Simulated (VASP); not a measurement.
These are PBE GGA, VASP's PBE PAW potentials (set 64) (plane waves; VASP) values and carry that method's errors.

VASP input:

File KPOINTS:
```
Regular mesh
0
G
7 7 7
0 0 0
```

INCAR:
```
! general
SYSTEM  = PbS
PREC    = Accurate
ENCUT   = 400   ! plane-wave cut-off (eV)
LREAL   = .FALSE.   ! projection in real space or not
LASPH   = .TRUE.   ! aspherical one-centre terms

! electronic loop
EDIFF   = 1E-6
NELM    = 100   ! most electronic steps
ALGO    = Normal   ! blocked Davidson
LMAXMIX = 4   ! l cut-off of mixed one-centre charges

! smearing
ISMEAR  = 0   ! Gaussian
SIGMA   = 0.05   ! width (eV)

! functional
GGA     = PE   ! PBE

! ions
ISIF    = 2

! output
LWAVE   = .FALSE.
LCHARG  = .FALSE.
```

POSCAR:
```
PbS
1
    0.0000000000     3.0294000000     3.0294000000
    3.0294000000     0.0000000000     3.0294000000
    3.0294000000     3.0294000000     0.0000000000
Pb S
1 1
Direct
  0.0000000000   0.0000000000   0.0000000000
  0.5000000000   0.5000000000   0.5000000000
```

POTCAR, in this order: Pb_d S (PBE.64 set). Program: vasp_std.

The run wrote:

OSZICAR:
```
       N       E                     dE             d eps       ncg     rms          rms(c)
DAV:   1     0.150012943569E+03    0.15001E+03   -0.84182E+03   560   0.121E+03
DAV:   2     0.342134278059E+01   -0.14659E+03   -0.14321E+03   608   0.338E+02
DAV:   3    -0.902063834150E+01   -0.12442E+02   -0.12305E+02   752   0.103E+02
DAV:   4    -0.929820785956E+01   -0.27757E+00   -0.27747E+00   676   0.186E+01
DAV:   5    -0.930696899490E+01   -0.87611E-02   -0.87610E-02   798   0.288E+00    0.421E+00
DAV:   6    -0.875958094213E+01    0.54739E+00   -0.17507E+00   820   0.978E+00    0.300E+00
DAV:   7    -0.876184751935E+01   -0.22666E-02   -0.15056E-01   596   0.217E+00    0.180E+00
DAV:   8    -0.876567741322E+01   -0.38299E-02   -0.17967E-02   608   0.166E+00    0.366E-01
DAV:   9    -0.876511394502E+01    0.56347E-03   -0.36667E-03   828   0.580E-01    0.109E-01
DAV:  10    -0.876537540028E+01   -0.26146E-03   -0.42986E-04   584   0.132E-01    0.684E-02
DAV:  11    -0.876537991843E+01   -0.45182E-05   -0.55834E-05   698   0.920E-02    0.103E-02
DAV:  12    -0.876538121512E+01   -0.12967E-05   -0.38424E-06   656   0.217E-02    0.397E-03
DAV:  13    -0.876538120778E+01    0.73373E-08   -0.20784E-07   376   0.582E-03
   1 F= -.87653812E+01 E0= -.87653812E+01  d E =-.121682E-10
```

OUTCAR:
```
------------------------ aborting loop because EDIFF is reached ----------------------------------------
  FORCE on cell =-STRESS in cart. coord.  units (eV):
  Direction    XX          YY          ZZ          XY          YZ          ZX
  --------------------------------------------------------------------------------------
  Total       -0.4618767     -0.4618767     -0.4618767      0.0000000     -0.0000000      0.0000000
  in kB      -13.3087346    -13.3087346    -13.3087346      0.0000000     -0.0000000      0.0000000
  external PRESSURE =     -13.3087346 kB  Pullay stress =       0.0000000 kB
  volume of cell :       55.60
      direct lattice vectors                 reciprocal lattice vectors
     0.000000000  3.029400000  3.029400000    -0.165049185  0.165049185  0.165049185
     3.029400000  0.000000000  3.029400000     0.165049185 -0.165049185  0.165049185
     3.029400000  3.029400000  0.000000000     0.165049185  0.165049185 -0.165049185
  FREE ENERGIE OF THE ION-ELECTRON SYSTEM (eV)
  ---------------------------------------------------
  free  energy   TOTEN  =        -8.7653812078 eV

  energy  without entropy=       -8.7653812078  energy(sigma->0) =       -8.76538121
```
(Selected blocks of OUTCAR.)

### OUTCAR
```
 val. band max:        4.7531131790   @ k =   0.4286   0.0000   0.0000

 cond. band min:       5.7966015936   @ k =   0.4286   0.0000   0.0000


 Fermi energy:         4.9640978112

 k-point     1 :       0.0000    0.0000    0.0000
  band No.  band energies     occupation
      1     -11.7249      2.00000
      2     -11.7249      2.00000
      3     -11.7249      2.00000
      4     -11.7072      2.00000
      5     -11.7072      2.00000
      6      -8.0354      2.00000
      7      -1.1399      2.00000
      8       3.1444      2.00000
      9       3.1444      2.00000
     10       3.1444      2.00000
     11      10.0325      0.00000
     12      10.0325      0.00000
     13      10.0325      0.00000
     14      11.8960      0.00000

 k-point     2 :       0.1429    0.0000    0.0000
  band No.  band energies     occupation
      1     -11.7241      2.00000
      2     -11.7218      2.00000
      3     -11.7218      2.00000
      4     -11.7080      2.00000
      5     -11.7080      2.00000
      6      -7.8799      2.00000
      7      -1.5976      2.00000
      8       3.1923      2.00000
      9       3.1923      2.00000
     10       3.4721      2.00000
     11       8.6972      0.00000
     12       9.2001      0.00000
     13       9.2001      0.00000
     14      11.7886      0.00000

 k-point     3 :       0.2857    0.0000    0.0000
  band No.  band energies     occupation
      1     -11.7261      2.00000
      2     -11.7261      2.00000
      3     -11.7225      2.00000
      4     -11.6983      2.00000
      5     -11.6983      2.00000
      6      -7.4662      2.00000
      7      -2.5579      2.00000
      8       3.3245      2.00000
      9       3.3245      2.00000
     10       4.1119      2.00000
     11       6.9970      0.00000
     12       7.9758      0.00000
     13       7.9758      0.00000
     14      12.1139      0.00000

 k-point     4 :       0.4286    0.0000    0.0000
  band No.  band energies     occupation
...
```

Unless said otherwise, spin-orbit coupling is left out, though it shifts the bands of the heavy elements here.

The compound is PbS in the rock salt structure. The cell was not relaxed at this level. The Γ-centred 7×7×7 mesh misses the L point (0.5, 0, 0), where PbS has its band edges, so the printed valence band maximum and conduction band minimum are only those of the mesh, and the gap between them is much too wide.
